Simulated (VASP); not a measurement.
Method: optB88-vdW, VASP's PBE PAW potentials (set 64) (plane waves; VASP 6.6.1).

Input for VASP

File KPOINTS:
```
Automatic mesh
0
Gamma
  8 8 1
0 0 0
```

**POSCAR**
```
Sb2Te3
1.0
  4.3520229557   0.0000000000   0.0000000000
 -2.1760114779   3.7689622031   0.0000000000
  0.0000000000   0.0000000000  30.6872691648
Sb Te
6 9
direct
  0.3333330000   0.6666670000   0.0656670000
  0.3333330000   0.6666670000   0.2676670000
  0.0000000000   0.0000000000   0.3990000000
  0.0000000000   0.0000000000   0.6010000000
  0.6666670000   0.3333330000   0.7323330000
  0.6666670000   0.3333330000   0.9343330000
  0.0000000000   0.0000000000   0.0000000000
  0.0000000000   0.0000000000   0.2130000000
  0.6666670000   0.3333330000   0.1203330000
  0.6666670000   0.3333330000   0.3333330000
  0.6666670000   0.3333330000   0.5463330000
  0.3333330000   0.6666670000   0.4536670000
  0.3333330000   0.6666670000   0.6666670000
  0.3333330000   0.6666670000   0.8796670000
  0.0000000000   0.0000000000   0.7870000000
```

INCAR:
```
! general
SYSTEM  =Sb2Te3
PREC    =Normal
ENCUT   =400
LREAL   =.False.
LASPH   =.True.

! electronic loop
EDIFF   =1E-5
NELM    =100
NELMIN  =4
ALGO    =Fast
LMAXMIX =4

! smearing
ISMEAR  =0
SIGMA   =0.05

! functional
GGA     =BO
LUSE_VDW=.True.
AGGAC   =0.0
PARAM1  =0.1833333333
PARAM2  =0.22

! ions
IBRION  =2
NSW     =20
ISIF    =2
EDIFFG  =-0.03

! output
LWAVE   =.False.
LCHARG  =.False.
```

POTCAR, in this order: Sb Te (PBE.64 set). Program: vasp_std.

What will the output report for the number of irreducible k-points (NKPTS), largest plane-wave count, number of space-group operations, FFT grid (NGX, NGY, NGZ)?

The number of irreducible k-points (NKPTS) comes out as 10 and the largest plane-wave count is 9201. The number of space-group operations comes out as 12 and the FFT grid (NGX, NGY, NGZ) is 24 × 24 × 150.

The compound is Sb2Te3 in the tetradymite structure. This run relaxes the ions in a fixed cell. Symmetry was kept, so distortions that lower it aren't found.
